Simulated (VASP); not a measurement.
# Mg3Be (Pm-3m) in VASP: notebook

The runs below take Mg3Be through single point, with PBEsol.

Everything below comes from runs of VASP 6.6.1. Logs are shortened: lines on timing, memory, paths and dates and some standing lists are left out, and cuts for length are marked.

### Step 1. The cell of the first run

The structure is cubic, space group Pm-3m (No. 221). The conventional cell has a = 4.196 Å, b = 4.196 Å, c = 4.196 Å, α = 90.00°, β = 90.00°, γ = 90.00°. Be (site symmetry m-3m) has 12 Mg at 2.97 Å within 3.9 Å. Within 3.9 Å of Mg (site symmetry 4/mmm) lie 4 Be at 2.97 Å and 8 Mg at 2.97 Å.

### Step 2. Single point, PBEsol

Contents of INCAR:

```
SYSTEM = Mg3Be
PREC = Accurate
ENCUT = 520
EDIFF = 1E-7
ISMEAR = 1
SIGMA = 0.05
LREAL = .FALSE.
LASPH = .TRUE.
NELM = 60
ALGO = Normal
ISIF = 2
LWAVE = .FALSE.
LCHARG = .TRUE.
GGA = PS
LELF = .TRUE.
LVHAR = .TRUE.
NBANDS = 12
```

Contents of KPOINTS:

```
regular mesh
0
G
  6 6 6
  0 0 0
```

Contents of POSCAR:

```
Mg3Be
1.0
    4.1957733865      0.0000000000      0.0000000000
    0.0000000000      4.1957733865      0.0000000000
    0.0000000000      0.0000000000      4.1957733865
Be Mg
1 3
Direct
    0.0000000000      0.0000000000      0.0000000000
    0.0000000000      0.5000000000      0.5000000000
    0.5000000000      0.0000000000      0.5000000000
    0.5000000000      0.5000000000      0.0000000000
```

Potentials or basis: VASP PAW PBE potentials, release 64 (Be, Mg).

The run is started by

```
$ cat potpaw_PBE.64/Be/POTCAR potpaw_PBE.64/Mg/POTCAR > POTCAR
$ mpirun -np 1 vasp_std > vasp.out
```

OUTCAR:

```text
SYSTEM = Mg3Be
   PREC = Accurate
   ENCUT = 520
   EDIFF = 1E-7
   ISMEAR = 1
   LREAL = .FALSE.
   LASPH = .TRUE.
   NELM = 60
   ISIF = 2
   GGA = PS

 ion  position               nearest neighbor table
   1  0.000  0.000  0.000-   2 2.97   3 2.97   4 2.97   2 2.97   3 2.97   2 2.97   4 2.97   2 2.97
                             3 2.97   4 2.97   3 2.97   4 2.97
   2  0.000  0.500  0.500-   1 2.97   3 2.97   4 2.97   1 2.97   4 2.97   1 2.97   3 2.97   1 2.97
                             3 2.97   4 2.97   4 2.97   3 2.97
   3  0.500  0.000  0.500-   1 2.97   2 2.97   4 2.97   1 2.97   4 2.97   2 2.97   4 2.97   4 2.97
                             1 2.97   2 2.97   1 2.97   2 2.97
   4  0.500  0.500  0.000-   1 2.97   2 2.97   3 2.97   2 2.97   3 2.97   1 2.97   3 2.97   3 2.97
                             1 2.97   2 2.97   2 2.97   1 2.97

  LATTYP: Found a simple cubic cell.
 ALAT       =     4.1957733865

  Lattice vectors:

 A1 = (   4.1957733865,   0.0000000000,   0.0000000000)
 A2 = (   0.0000000000,   4.1957733865,   0.0000000000)
 A3 = (   0.0000000000,   0.0000000000,   4.1957733865)

Analysis of symmetry for initial positions (statically):
=====================================================================
 Subroutine PRICEL returns:
 Original cell was already a primitive cell.

 Routine SETGRP: Setting up the symmetry group for a
 simple cubic supercell.

 Subroutine GETGRP returns: Found 48 space group operations
 (whereof 48 operations were pure point group operations)
 out of a pool of 48 trial point group operations.

The static configuration has the point symmetry O_h .

Analysis of symmetry for dynamics (positions and initial velocities):
=====================================================================
 Subroutine PRICEL returns:
 Original cell was already a primitive cell.

 Routine SETGRP: Setting up the symmetry group for a
 simple cubic supercell.

 Subroutine GETGRP returns: Found 48 space group operations
 (whereof 48 operations were pure point group operations)
 out of a pool of 48 trial point group operations.

The dynamic configuration has the point symmetry O_h .

 Subroutine INISYM returns: Found 48 space group operations
 (whereof 48 operations are pure point group operations),
 and found     1 'primitive' translations

----------------------------------------------------------------------------------------

                                     Primitive cell

  volume of cell :      73.8646

  direct lattice vectors                    reciprocal lattice vectors
     4.195773386  0.000000000  0.000000000     0.238335083  0.000000000  0.000000000
[... 102 lines left out ...]
   IALGO  =     38    algorithm
   IMIX   =      4    mixing-type and parameters
     AMIX     =   0.40;   BMIX     =  1.00
     AMIX_MAG =   1.60;   BMIX_MAG =  1.00
  volume/ion in A,a.u.               =      18.47       124.62
  Fermi-wavevector in a.u.,A,eV,Ry     =   0.780356  1.474659  8.285343  0.608956
  Thomas-Fermi vector in A             =   1.883650
   LORBIT       =      0    0 simple, 1 ext, 2 COOP (PROOUT), +10 PAW based schemes
   GGA     = PS    functional components
   LHFCALC =     F    Hartree Fock is set to
   AEXX    =    0.0000 exact exchange contribution
   IVDW    =     0    specifies the selected vdW correction
   LEPSILON=     F    determine dielectric tensor
   LRPA    =     F    only Hartree local field effects (RPA)
 non-spin polarized calculation
 Methfessel and Paxton  Order N= 1 SIGMA  =   0.05
  energy-cutoff  :      520.00
  volume of cell :       73.86
 maximum number of plane-waves:      2008
 NGX is ok and might be reduce to    32
   NGX = 15   NGY = 15   NGZ = 15

 number of electron       8.0000000 magnetization

 Free energy of the ion-electron system (eV)
  ---------------------------------------------------
  ext. energy  EPLUGINS =         0.00000000
  ---------------------------------------------------
  free energy    TOTEN  =        -8.01360996 eV

  energy without entropy =       -8.01187052  energy(sigma->0) =       -8.01303015

 E-fermi :   3.1583     XC(G=0):  -8.9653

 val. band max:        3.0980164395   @ k =   0.5000   0.1667   0.0000
 cond. band min:       3.1708715622   @ k =   0.5000   0.1667   0.1667
 fundamental gap:      0.0728551226
 Fermi energy:         3.1582549373

 k-point     1 :       0.0000    0.0000    0.0000
  band No.  band energies     occupation
      1      -4.4147      2.00000
      2       2.7778      2.00000
      3       2.7778      2.00000
      4       2.7778      2.00000
      5       3.5300     -0.00000
      6       4.9187      0.00000
      7       4.9187      0.00000
      8       9.5097      0.00000
      9       9.5097      0.00000
     10       9.5097      0.00000
     11      10.5483      0.00000
     12      10.5483      0.00000
[... 271 lines left out ...]
 k-point    20 :       0.5000    0.5000    0.5000
  band No.  band energies     occupation
      1       1.1346      2.00000
      2       1.1346      2.00000
      3       1.1346      2.00000
      4       1.2362      2.00000
      5       1.2382      2.00000
      6       2.4156      2.00000
      7       2.4156      2.00000
      8       2.4156      2.00000
      9      13.2456      0.00000
     10      13.2456      0.00000
     11      13.2456      0.00000
     12      16.1633      0.00000

------------------------ aborting loop because EDIFF is reached ----------------------------------------

  FORCE on cell =-STRESS in cart. coord.  units (eV):
  Direction    XX          YY          ZZ          XY          YZ          ZX
  --------------------------------------------------------------------------------------
  -------------------------------------------------------------------------------------
  Total       -0.0039791     -0.0039791     -0.0039791      0.0000000      0.0000000     -0.0000000
  in kB       -0.0863096     -0.0863096     -0.0863096      0.0000000      0.0000000     -0.0000000
  external PRESSURE =      -0.0863096 kB  Pullay stress =       0.0000000 kB

 VOLUME and BASIS-vectors are now :
 -----------------------------------------------------------------------------
  energy-cutoff  :      520.00
  volume of cell :       73.86
      direct lattice vectors                 reciprocal lattice vectors
     4.195773386  0.000000000  0.000000000     0.238335083  0.000000000  0.000000000
     0.000000000  4.195773386  0.000000000     0.000000000  0.238335083  0.000000000
     0.000000000  0.000000000  4.195773386     0.000000000  0.000000000  0.238335083

 POSITION                                       TOTAL-FORCE (eV/Angst)
 -----------------------------------------------------------------------------------
      0.00000      0.00000      0.00000         0.000000      0.000000      0.000000
      0.00000      2.09789      2.09789         0.000000      0.000000      0.000000
      2.09789      0.00000      2.09789         0.000000      0.000000      0.000000
      2.09789      2.09789      0.00000         0.000000      0.000000      0.000000
 -----------------------------------------------------------------------------------
    total drift:                                0.000000      0.000000      0.000000

  FREE ENERGIE OF THE ION-ELECTRON SYSTEM (eV)
  ---------------------------------------------------
  free  energy   TOTEN  =        -8.0136099617 eV

  energy  without entropy=       -8.0118705234  energy(sigma->0) =       -8.01303015
```

OSZICAR:

```text
N       E                     dE             d eps       ncg     rms          rms(c)
DAV:   1     0.150622881958E+01    0.15062E+01   -0.26676E+03   480   0.498E+02
DAV:   2    -0.784193452890E+01   -0.93482E+01   -0.89569E+01   608   0.576E+01
DAV:   3    -0.817397997510E+01   -0.33205E+00   -0.32951E+00   628   0.846E+00
DAV:   4    -0.817609966736E+01   -0.21197E-02   -0.21195E-02   544   0.873E-01
DAV:   5    -0.817612482993E+01   -0.25163E-04   -0.25162E-04   636   0.980E-02    0.165E+00
DAV:   6    -0.804297606377E+01    0.13315E+00   -0.20551E-01   564   0.145E+00    0.893E-01
DAV:   7    -0.801914030615E+01    0.23836E-01   -0.42493E-02   608   0.787E-01    0.406E-01
DAV:   8    -0.801367903421E+01    0.54613E-02   -0.37790E-03   532   0.317E-01    0.395E-02
DAV:   9    -0.801361310390E+01    0.65930E-04   -0.10001E-04   588   0.547E-02    0.149E-02
DAV:  10    -0.801360984053E+01    0.32634E-05   -0.14955E-05   572   0.152E-02    0.119E-03
DAV:  11    -0.801360994799E+01   -0.10746E-06   -0.55527E-07   592   0.366E-03    0.513E-04
DAV:  12    -0.801360996171E+01   -0.13717E-07   -0.10001E-07   360   0.136E-03
   1 F= -.80136100E+01 E0= -.80130301E+01  d E =-.173944E-02
```

It took 15 s on 1 thread of AMD EPYC 9R45 (Zen 5), shared host; peak memory 0.14 GiB.

What came out:

- Free energy: -8.0136 eV
- Pressure: 0.0 GPa
- Band gap on the k mesh: zero (band 4 reaches 4.17 eV, above the bottom of band 5 at 1.24 eV)

Caveat: the PAW data sets were made with another functional, which shifts forces and pressure a little.

[end of part 1 of 2]
